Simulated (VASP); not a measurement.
# ZnBr₂: screened Coulomb integrals of an active space by constrained RPA: how much room the molecule needs

ZnBr₂, molecule in box, 3 atoms in the cell. PBE, constrained RPA for the effective Coulomb interaction; PAW potentials Br_GW, Zn_GW (PBE set).

| Room added around the molecule (Å) | Empty bands asked for | Screened Coulomb integral, mean over all pairs of target states (eV) | Bare Coulomb integral, mean over all pairs (eV) |
|---|---|---|---|
| 5 | 118 | 5.18 | 7.26 |
| 7 | 244 | 5.68 | 7.08 |
| 9 | 438 | ? | ? |
| 11 | 715 | 5.84 | 6.94 |

What would be expected in the open row?

Answer: Screened Coulomb integral, mean over all pairs of target states (eV): 5.81, Bare Coulomb integral, mean over all pairs (eV): 7.00.

Limits: rows 2, 3, 4: bands 12 and 13 have equal energies, and equal levels are mixed arbitrarily, so single integrals with them aren't fixed.

## Input of the first row

INCAR.step1:
```
SYSTEM = ZnBr2
ENCUT    = 350            ! plane-wave cutoff, eV
PREC     = Accurate       ! precision mode
ISMEAR   = -1             ! smearing method
SIGMA    = 0.02           ! smearing width, eV
LASPH    = .TRUE.         ! aspherical terms in the spheres
EDIFF    = 1E-7           ! SCF threshold, eV
GGA      = PE             ! functional
ALGO     = Normal         ! electronic algorithm
NELM     = 150            ! most SCF steps
LWAVE    = .TRUE.         ! write WAVECAR
LCHARG   = .FALSE.        ! write CHGCAR
```

INCAR.step2, as INCAR.step1 but for:
```
- NELM = 150
+ NELM = 40
+ NELMIN = 12
+ NBANDS = 131
+ LOPTICS = .TRUE.
```

INCAR.step3:
```
SYSTEM = ZnBr2
ENCUT    = 350            ! plane-wave cutoff, eV
PREC     = Accurate       ! precision mode
ISMEAR   = -1             ! smearing method
SIGMA    = 0.02           ! smearing width, eV
LASPH    = .TRUE.         ! aspherical terms in the spheres
GGA      = PE             ! functional
ALGO     = CRPA           ! electronic algorithm
NBANDS   = 136            ! bands
ENCUTGW  = 80             ! cutoff of the response function
PRECFOCK = Fast         
LOCALIZED_BASIS= BLOCH        
LWAVE    = .FALSE.        ! write WAVECAR
LCHARG   = .FALSE.        ! write CHGCAR
NCRPA_BANDS= 12 13 14     
NTARGET_STATES= 12 13 14      
```

KPOINTS:
```
k-points
0
Gamma
  1 1 1
```

POSCAR:
```
ZnBr2
1.0
    6.9600000000      0.0000000000      0.0000000000
    0.0000000000      8.7200000000      0.0000000000
    0.0000000000      0.0000000000      6.4600000000
Br Zn
2 1
Direct
    0.6407040200      0.7131880700      0.6131811100
    0.3592959800      0.2868119300      0.3868188900
    0.4997126400      0.5001720300      0.4998529500
```

Commands (each step's output is kept before the next begins):
```
cat potpaw_PBE.64/Br_GW/POTCAR potpaw_PBE.64/Zn_GW/POTCAR > POTCAR
cp INCAR.step1 INCAR
mpirun -np 8 vasp_std > vasp.out
cp INCAR.step2 INCAR
mpirun -np 8 vasp_std > vasp.out
cp INCAR.step3 INCAR
mpirun -np 8 vasp_std > vasp.out
```

VASP 6.6.1 took 15 s on 8 cores (Intel Xeon Platinum 8488C (Sapphire Rapids)), a shared host.
